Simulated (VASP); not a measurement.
Output of a VASP run:

**OUTCAR**
```
 ion  position               nearest neighbor table
   1  0.250  0.250  0.250-   3 2.60   3 2.60   3 2.60   3 2.60
   2  0.750  0.750  0.750-   3 2.60   3 2.60   3 2.60   3 2.60
   3  0.000  0.000  0.000-   2 2.60   2 2.60   2 2.60   1 2.60   2 2.60   1 2.60   1 2.60   1 2.60
  LATTYP: Found a face centered cubic cell.
 ALAT       =     6.0029786570
 Subroutine PRICEL returns:
 Original cell was already a primitive cell.
 Subroutine GETGRP returns: Found 48 space group operations
The static configuration has the point symmetry O_h .
The dynamic configuration has the point symmetry O_h .
 Subroutine INISYM returns: Found 48 space group operations
 Subroutine IBZKPT returns following result:
 Found     35 irreducible k-points:

 Following reciprocal coordinates:
            Coordinates               Weight
  0.000000  0.000000  0.000000      1.000000
  0.111111  0.000000  0.000000      8.000000
  0.222222  0.000000  0.000000      8.000000
  0.333333  0.000000  0.000000      8.000000
  0.444444  0.000000  0.000000      8.000000
  0.111111  0.111111  0.000000      6.000000
  0.222222  0.111111  0.000000     24.000000
  0.333333  0.111111  0.000000     24.000000
  0.444444  0.111111  0.000000     24.000000
 -0.444444  0.111111  0.000000     24.000000
 -0.333333  0.111111  0.000000     24.000000
 -0.222222  0.111111  0.000000     24.000000
 -0.111111  0.111111  0.000000     12.000000
  0.222222  0.222222  0.000000      6.000000
  0.333333  0.222222  0.000000     24.000000
  0.444444  0.222222  0.000000     24.000000
 -0.444444  0.222222  0.000000     24.000000
 -0.333333  0.222222  0.000000     24.000000
 -0.222222  0.222222  0.000000     12.000000
  0.333333  0.333333  0.000000      6.000000
  0.444444  0.333333  0.000000     24.000000
 -0.444444  0.333333  0.000000     24.000000
 -0.333333  0.333333  0.000000     12.000000
  0.444444  0.444444  0.000000      6.000000
 -0.444444  0.444444  0.000000     12.000000
  0.333333  0.222222  0.111111     24.000000
  0.444444  0.222222  0.111111     48.000000
 -0.444444  0.222222  0.111111     48.000000
  0.444444  0.333333  0.111111     24.000000
 -0.444444  0.333333  0.111111     48.000000
 -0.333333  0.333333  0.111111     48.000000
 -0.222222  0.333333  0.111111     24.000000
 -0.444444  0.444444  0.111111     24.000000
 -0.333333  0.444444  0.111111     24.000000
 -0.333333  0.444444  0.222222     24.000000
   k-points           NKPTS =     35   k-points in BZ     NKDIM =     35   number of bands    NBANDS=     10
   number of dos      NEDOS =    601   number of ions     NIONS =      3
   total plane-waves  NPLWV =  32768
   dimension x,y,z NGX =    32 NGY =   32 NGZ =   32
   dimension x,y,z NGXF=    64 NGYF=   64 NGZF=   64
   ions per type =               2   1
   PREC   = accura    normal or accurate (medium, high low for compatibility)
   ISTART =      0    job   : 0-new  1-cont  2-samecut
   ICHARG =      2    charge: 1-file 2-atom 10-const
   ISPIN  =      1    spin polarized calculation?
   LNONCOLLINEAR =      F non collinear calculations
   LSORBIT =      F    spin-orbit coupling
   INIWAV =      1    electr: 0-lowe 1-rand  2-diag
   ENCUT  =  520.0 eV  38.22 Ry    6.18 a.u.   7.89  7.89  7.89*2*pi/ulx,y,z
   NELM   =    100;   NELMIN=  2; NELMDL= -5     # of ELM steps
   EDIFF  = 0.1E-06   stopping-criterion for ELM
   LREAL  =      F    real-space projection
   NLSPLINE    = F    spline interpolate recip. space projectors
   LMAXMIX     =    4 max onsite mixed and CHGCAR
   VOSKOWN=      0    Vosko Wilk Nusair interpolation
   EDIFFG = 0.1E-05   stopping-criterion for IOM
   NSW    =      0    number of steps for IOM
   NBLOCK =      1;   KBLOCK =      1    inner block; outer block
   IBRION =     -1    ionic relax: 0-MD 1-quasi-New 2-CG
   NFREE  =      0    steps in history (QN), initial steepest desc. (CG)
   ISIF   =      2    stress and relaxation
   ISYM   =      2    0-nonsym 1-usesym 2-fastsym
   TEIN   =    0.0    initial temperature
...
```

File OSZICAR:
```
       N       E                     dE             d eps       ncg     rms          rms(c)
DAV:   1     0.370844800818E+02    0.37084E+02   -0.58409E+03   700   0.120E+03
DAV:   2    -0.525133897682E+01   -0.42336E+02   -0.40945E+02   882   0.183E+02
DAV:   3    -0.110252940718E+02   -0.57740E+01   -0.57559E+01  1216   0.548E+01
DAV:   4    -0.113113025042E+02   -0.28601E+00   -0.28565E+00  1024   0.126E+01
DAV:   5    -0.113151252028E+02   -0.38227E-02   -0.38225E-02  1078   0.150E+00    0.274E+00
DAV:   6    -0.111381021777E+02    0.17702E+00   -0.31909E-01   750   0.250E+00    0.171E+00
DAV:   7    -0.111247052373E+02    0.13397E-01   -0.15626E-01   934   0.192E+00    0.729E-01
DAV:   8    -0.111325603313E+02   -0.78551E-02   -0.21096E-02   874   0.101E+00    0.203E-01
DAV:   9    -0.111326465569E+02   -0.86226E-04   -0.13732E-03   994   0.217E-01    0.992E-02
DAV:  10    -0.111329795602E+02   -0.33300E-03   -0.62014E-04   748   0.157E-01    0.410E-02
DAV:  11    -0.111329840636E+02   -0.45034E-05   -0.26067E-05   978   0.387E-02    0.104E-02
DAV:  12    -0.111329905484E+02   -0.64847E-05   -0.91752E-06   778   0.212E-02    0.285E-03
DAV:  13    -0.111329902279E+02    0.32043E-06   -0.23278E-07  1030   0.543E-03    0.163E-03
DAV:  14    -0.111329899142E+02    0.31369E-06   -0.74176E-08   720   0.227E-03    0.362E-04
DAV:  15    -0.111329899307E+02   -0.16429E-07   -0.17676E-08   402   0.118E-03
   1 F= -.11132990E+02 E0= -.11132990E+02  d E =0.000000E+00
```

File OUTCAR:
```
------------------------ aborting loop because EDIFF is reached ----------------------------------------
  FORCE on cell =-STRESS in cart. coord.  units (eV):
  Direction    XX          YY          ZZ          XY          YZ          ZX
  --------------------------------------------------------------------------------------
  Total        0.0129000      0.0129000      0.0129000      0.0000000      0.0000000     -0.0000000
  in kB        0.3821742      0.3821742      0.3821742      0.0000000      0.0000000     -0.0000000
  external PRESSURE =       0.3821742 kB  Pullay stress =       0.0000000 kB
  volume of cell :       54.08
      direct lattice vectors                 reciprocal lattice vectors
     0.000000000  3.001489328  3.001489328    -0.166583967  0.166583967  0.166583967
     3.001489328  0.000000000  3.001489328     0.166583967 -0.166583967  0.166583967
     3.001489328  3.001489328  0.000000000     0.166583967  0.166583967 -0.166583967
 POSITION                                       TOTAL-FORCE (eV/Angst)
 -----------------------------------------------------------------------------------
      1.50074      1.50074      1.50074         0.000000      0.000000      0.000000
      4.50223      4.50223      4.50223        -0.000000     -0.000000     -0.000000
      0.00000      0.00000      0.00000        -0.000000      0.000000     -0.000000
 -----------------------------------------------------------------------------------
    total drift:                                0.000000     -0.000000      0.000000
  FREE ENERGIE OF THE ION-ELECTRON SYSTEM (eV)
  ---------------------------------------------------
  free  energy   TOTEN  =       -11.1329899307 eV

  energy  without entropy=      -11.1329899307  energy(sigma->0) =      -11.13298993

 total charge

# of ion       s       p       d       tot
------------------------------------------
    1        2.019   0.053   0.000   2.071
    2        2.019   0.053   0.000   2.071
    3        1.420   2.501   0.004   3.925
--------------------------------------------------
tot          5.457   2.606   0.004   8.067
```
(Selected blocks of OUTCAR.)

POSCAR:
```
Li2Se
1
   -0.0000000000     3.0014893285     3.0014893285
    3.0014893285    -0.0000000000     3.0014893285
    3.0014893285     3.0014893285     0.0000000000
Li Se
2 1
Direct
  0.2500000000   0.2500000000   0.2500000000
  0.7500000000   0.7500000000   0.7500000000
  1.0000000000   1.0000000000   1.0000000000
```

Question: Write an INCAR and KPOINTS that could have produced this output.

Answer: Several could match; the one computed here: the input of the run itself, PBE GGA, plane waves, VASP's PBE PAW potentials (set 64).

**INCAR**
```
# general
SYSTEM  = Li2Se
PREC    = Accurate
ENCUT   = 520
LREAL   = .FALSE.
LASPH   = .TRUE.   # aspherical one-centre terms

# electronic loop
EDIFF   = 1E-7   # SCF stop (eV)
NELM    = 100
ALGO    = Normal   # blocked Davidson
LMAXMIX = 4   # l cut-off of mixed one-centre charges

# smearing
ISMEAR  = -5

# functional
GGA     = PE   # PBE

# ions
ISIF    = 2   # forces and stress, cell fixed

# output
LWAVE   = .FALSE.
LCHARG  = .TRUE.
LORBIT  = 11   # lm-projected
NEDOS   = 601   # DOS grid
```

### KPOINTS
```
kpoints
0
G
 9 9 9
0 0 0
```

POTCAR, in this order: Li_sv Se (PBE.64 set). Program: vasp_std.

The compound is Li2Se in the antifluorite structure. It was relaxed first.
